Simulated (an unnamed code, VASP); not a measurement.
# Cross-check of Ga2O3 (partly crystallised Ga2O3) between VASP and the unnamed code, part 4 of 4

One calculation is typed for both programs; each brings its own data sets. How far apart do they land? Of the first pair: The cell is taken from a series of runs on this material, whose earlier steps may have relaxed, scaled, displaced or heated it; both programs get it as it stands.

VASP 6.6.1 and the unnamed code.

So far. Step 2 (VASP: single point, revPBE, pair 1): The run ends at a pressure of 10.64 GPa, with forces up to 1.4 eV/Å. Step 6 (VASP: single point, revPBE, start cell, pair 2): The run ends at a pressure of 2.24 GPa, with forces up to 0.19 eV/Å.

### 9. VASP: single point, revPBE, start cell, pair 3

Level of this step: revPBE; plane waves and PAW (Ga_d, O) (VASP).

The same cell, functional and mesh now go to VASP, with its own data sets.

INCAR

```
SYSTEM = Ga2O3
PREC = Accurate
ENCUT = 520
EDIFF = 1E-06
NELM = 120
ISMEAR = 0
SIGMA = 0.01
LREAL = Auto
ALGO = Normal
GGA = RE
NBANDS = 408
LORBIT = 11
LWAVE = .FALSE.
LCHARG = .FALSE.
ISIF = 2
LASPH = .TRUE.
GGA_COMPAT = .FALSE.
EFERMI = MIDGAP
NCORE = 2
```

POSCAR

```
Ga2O3
1.0
    9.9084900000      0.1538400000     -0.0582300000
    0.1519700000      9.7212800000      0.1088800000
   -0.0571400000      0.1083000000      9.1998000000
Ga O
32 48
Direct
    0.1335841025      0.8742566089      0.4178775128
    0.0641509905      0.5703210702      0.9434921361
    0.8550172746      0.3409305419      0.4347450095
    0.8591759996      0.0556978810      0.2730347870
    0.3337960057      0.5615068555      0.7708537224
    0.1301497138      0.2828258089      0.4159638844
    0.5442598953      0.9580246414      0.9237790529
    0.8947693431      0.0718845029      0.6079344806
    0.5354623689      0.8391477493      0.5958839939
    0.5523254252      0.8184808880      0.2746848530
    0.1191518633      0.2788857154      0.7944926125
    0.8251852180      0.7738867959      0.4365953326
    0.6075304048      0.5450136303      0.5956363629
    0.1378641445      0.0430380093      0.0711582698
    0.5975925539      0.2461769533      0.0989036792
    0.3343713183      0.0642502328      0.6174128651
    0.5819829713      0.2404539253      0.4482715108
    0.5951647516      0.5590886277      0.9388989841
    0.8194532755      0.7717448489      0.7635045528
    0.3218261665      0.7615542601      0.0637863769
    0.1306392701      0.8613264681      0.7793784538
    0.0684146830      0.5684863404      0.6016638399
    0.3378294585      0.5642326478      0.4327309462
    0.8671019444      0.3425748883      0.1213169626
    0.5960648739      0.5330833251      0.2645347448
    0.8268347741      0.7740129550      0.1034448638
    0.8180330108      0.3575250885      0.7788763593
    0.2976092495      0.3724650542      0.1078366694
    0.3605409572      0.0688747628      0.2814729903
    0.8681460467      0.0551498555      0.9327536933
    0.4601181066      0.2566567204      0.7819352479
    0.0730121349      0.5782475925      0.2627983107
    0.9761437887      0.2280390683      0.2899206460
    0.9237054691      0.7025647312      0.2711789519
    0.5069955929      0.1665841500      0.6121203364
    0.9229777163      0.6931991733      0.6013467104
    0.2059249532      0.9212576775      0.6021853164
    0.2728544665      0.1786722957      0.1265064975
    0.5149246679      0.4319651398      0.4370259896
    0.7289087695      0.9050549574      0.9332596332
    0.2455771099      0.4742670475      0.6033024369
    0.5281900073      0.1648578852      0.2715935974
    0.9539389964      0.9388348863      0.7642587366
    0.1733309805      0.6522282117      0.0991845970
    0.4290818647      0.6591752628      0.2665073626
    0.9157842839      0.7030802868      0.9360610815
    0.2175833748      0.9087737666      0.9490556960
    0.4521590059      0.9300332469      0.7481648730
    0.0053179217      0.4610902723      0.1061334109
    0.0357766441      0.1711236070      0.9432652162
    0.1550554717      0.6677015667      0.7759222520
    0.9539891597      0.9672507453      0.1082454540
    0.2748071629      0.1567753733      0.4401326462
    0.9534207570      0.9517818363      0.4375625214
    0.7415176416      0.3952736947      0.2710864554
    0.6773727177      0.6370134797      0.7673737892
    0.5003620890      0.4402685199      0.7742450540
    0.4642455964      0.9233459044      0.4199112067
    0.4406978252      0.6621469993      0.5963681025
    0.5319948783      0.1529179484      0.9381321720
    0.2839126922      0.1867597007      0.7652772712
    0.2299841916      0.4231350030      0.9187939999
    0.8040214822      0.1644881453      0.7689198354
    0.6639218705      0.6520435368      0.1077051317
    0.6632021334      0.6616443186      0.4214524693
    0.7337579604      0.8903171534      0.2631240890
    0.7683785173      0.1587447010      0.4514400920
    0.9947739198      0.4392823919      0.7781795929
    0.4941165982      0.4134674503      0.1029755075
    0.7236938687      0.8738392593      0.6004692575
    0.2354727446      0.4290462393      0.2954408817
    0.7765714001      0.1665056178      0.1041968979
    0.0330917330      0.2164149846      0.5981394887
    0.2156957485      0.9396469052      0.2488153230
    0.4204062732      0.6585855811      0.9236367594
    0.7475560409      0.4043153826      0.5949486216
    0.7378909700      0.3997748204      0.9562316473
    0.4618871715      0.8976404917      0.1018348870
    0.1647462294      0.6805763112      0.4255083832
    0.0097265876      0.4543711991      0.4379871783
```

KPOINTS

```
Automatic mesh
0
Gamma
1 1 1
0 0 0
```

Potentials, in the order of the species: Ga_d and O (PBE family, release 64).

Run with:

```sh
> mpirun -np 8 vasp_gam
```

Numbers of over 12 decimals in the logs are rounded to 6 here.

Output:

```text
[... set-up lines as in an earlier step ...]
 entering main loop
       N       E                     dE             d eps       ncg     rms          rms(c)
DAV:   1     0.204358282441E+05    0.20436E+05   -0.24898E+05   848   0.365E+03
DAV:   2     0.498272229342E+04   -0.15453E+05   -0.14636E+05   816   0.108E+03
DAV:   3     0.241667272413E+03   -0.47411E+04   -0.44890E+04  1032   0.397E+02
DAV:   4    -0.453885825042E+03   -0.69555E+03   -0.67974E+03   960   0.158E+02
[...]
DAV:  18    -0.444014597862E+03    0.62980E-05   -0.43887E-05  1216   0.390E-02    0.843E-03
DAV:  19    -0.444014600711E+03   -0.28483E-05   -0.39655E-05  1016   0.229E-02    0.520E-03
DAV:  20    -0.444014600926E+03   -0.21499E-06   -0.41445E-06   712   0.233E-02
   1 F= -.44401460E+03 E0= -.44401460E+03  d E =0.000000E+00
```

Parts of OUTCAR (step 9):

```text
  Total        3.1362589      2.7789476      3.1214965     -9.4426544      0.3449118     -0.0182564
  in kB        5.6727373      5.0264472      5.6460356    -17.0794885      0.6238625     -0.0330215
  external PRESSURE =       5.4484067 kB  Pullay stress =       0.0000000 kB

 POSITION                                       TOTAL-FORCE (eV/Angst)
 -----------------------------------------------------------------------------------
      1.43260      8.56470      3.93180         0.181830      0.036175     -0.024434
      0.66840      5.65630      8.73830         0.153576     -0.127702      0.142046
      8.49890      3.49290      3.98690         0.176898      0.033689      0.039354
      8.50600      0.70320      2.46790        -0.041055     -0.037312      0.001745
      3.34870      5.59340      7.13340        -0.014215      0.029248      0.016807
      1.30880      2.81450      3.85000        -0.102238      0.122980     -0.041215
      5.48560      9.49700      8.57120        -0.122262     -0.001247      0.085419
      8.84200      0.90230      5.54860         0.124287      0.093066     -0.038820
      5.39910      8.30450      5.54220         0.122226     -0.220142     -0.018613
      5.58140      8.07140      2.58400         0.147179     -0.180234     -0.100786
      1.17760      2.81550      7.33260        -0.076217     -0.047889      0.076970
      8.26900      7.69740      4.05280        -0.156523     -0.022220     -0.052306
      6.06850      5.45620      5.50370        -0.038797      0.113323      0.029180
      1.36850      0.44730      0.65130         0.026340      0.118827      0.142356
[...]
-----------------------------------------------------------------------------------
    total drift:                                0.005881     -0.012623      0.032299

  FREE ENERGIE OF THE ION-ELECTRON SYSTEM (eV)
  ---------------------------------------------------
  free  energy   TOTEN  =      -444.0146009256 eV

  energy  without entropy=     -444.0146009256  energy(sigma->0) =     -444.01460093

[... 1 part as in an earlier step ...]

[... 2 further parts left out ...]
[key lines of the parts left out:]
E-fermi :   4.4558
```

The run ends at a pressure of 0.54 GPa, with forces up to 0.37 eV/Å.

### 10. Side by side

Forces on 9 of the 80 atoms, those with the largest forces and the largest differences (eV/Å; atoms numbered as in POSCAR):

```
atom         unnamed x, y, z           VASP x, y, z
 Ga2    0.170, -0.135, 0.133   0.154, -0.128, 0.142
 Ga6   -0.152, 0.151, -0.046  -0.102, 0.123, -0.041
 Ga9   0.130, -0.229, -0.030  0.122, -0.220, -0.019
Ga10   0.136, -0.189, -0.096  0.147, -0.180, -0.101
Ga17  -0.149, -0.136, -0.003  -0.166, -0.157, 0.016
Ga20   -0.098, -0.088, 0.178  -0.111, -0.100, 0.192
Ga24    0.277, 0.136, -0.043   0.327, 0.159, -0.060
Ga32   0.196, -0.170, -0.116  0.176, -0.150, -0.125
 O41    0.156, -0.003, 0.003   0.155, -0.052, 0.001
```

The forces differ by 15 meV/Å r.m.s., which is 18.0 % of the r.m.s. force of 0.083 eV/Å (both taken over all components).

### 11. Outcome

| Property | Result |
| --- | --- |
| r.m.s. force difference (single point, revPBE, pair 1) | 5.2 % of the r.m.s. force |
| r.m.s. force difference (single point, revPBE, start cell, pair 2) | 15 meV/Å |
| r.m.s. force difference (single point, revPBE, start cell, pair 3) | 15 meV/Å |

**Reading.** The r.m.s. force difference is 5.2 % of the r.m.s. force (single point, revPBE, pair 1), beyond the 3 % picked in this series as the mark of a large difference. What causes the difference of the single point, revPBE, pair 1 pair stays open here. What causes the difference of the single point, revPBE, start cell, pair 2 pair stays open here. What causes the difference of the single point, revPBE, start cell, pair 3 pair stays open here. 6 further pairs of this series are not shown here. How closely two codes agree says nothing of how well the functional describes the real material.

[Lines on the potential files, build, host, timing and source positions are cut from VASP's logs without a mark.]

[Logs are printed without paths, hosts, clocks, repeated set-up lines and the standing remarks that a program may print on its own settings, such as how far it seeks lower states.]

[Hosts, paths, dates, database ids (printed as entryN), source tags and the programs' standing remarks are cut or masked in the printed files.]

[VASP runs that did not converge can be left out without a line of their own.]
